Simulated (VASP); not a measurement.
Wanted: the native input for a VASP 6.6.1 run.

```yaml
Task: single point
Functional: PBE
Potentials_or_basis: VASP PAW PBE potentials, release 64 (Ca_sv, Mg, Zn, Sb)
Cutoff: 520 eV
k_mesh: 4 × 4 × 2
Occupations: gaussian, width 0.1 eV
Spin: no spin polarisation
Dipole_correction: no
Further_INCAR_settings: ALGO = Normal; EDIFF = 1e-06; NBANDS = 25
```

The structure of CaMgZnSb2 (a cell with a defect) lies in POSCAR:

```
CaMgZnSb2
1.0
    4.6177220000     -0.0025070000     -0.0183340000
   -2.3110320000      3.9866890000      0.0312670000
   -0.0298220000      0.0415110000      7.4004130000
Ca Mg Zn Sb
1 1 1 2
Direct
    0.9989534384      0.0069575343     -0.0007985674
    0.3673982335      0.6936168633      0.6182059786
    0.6609394819      0.3331475113      0.3947497445
    0.2949221632      0.6652473323      0.2436016496
    0.6666212937      0.3431502758      0.7788728217
```

The cell was built by a generator and needn't be a form met in nature.

These files were run (other wordings do the same):

INCAR

```
PREC = Accurate ; ENCUT = 520
EDIFF = 1E-6 ; ISMEAR = 0
SIGMA = 0.1 ; LREAL = False
LASPH = True ; NELM = 80
ALGO = Normal ; ISIF = 2
LWAVE = False ; LCHARG = False
GGA = PE ; NBANDS = 25
```

KPOINTS

```
Automatic mesh
0
Gamma
  4 4 2
```

Potentials or basis: VASP PAW PBE potentials, release 64 (Ca_sv, Mg, Zn, Sb).

The run is started by

```console
$ cat potpaw_PBE.64/Ca_sv/POTCAR potpaw_PBE.64/Mg/POTCAR potpaw_PBE.64/Zn/POTCAR potpaw_PBE.64/Sb/POTCAR > POTCAR
$ mpirun -np 1 vasp_std > vasp.out
```

It gave:

```yaml
Pressure: 0.3 GPa
Largest_force: 0.792 eV/Å
Band_gap_on_the_k_mesh: 0.35 eV, direct
```

Caveat: the k mesh is coarse (spacing up to 0.42 Å⁻¹), so the values aren't converged; spin-orbit coupling is left out, which moves the levels of the heavy elements.

Run time: 59 s on 1 thread of Intel(R) Xeon(R) Platinum 8259CL CPU @ 2.50GHz (Skylake/Cascade Lake), with other jobs on the host, peak memory 0.3 GiB.
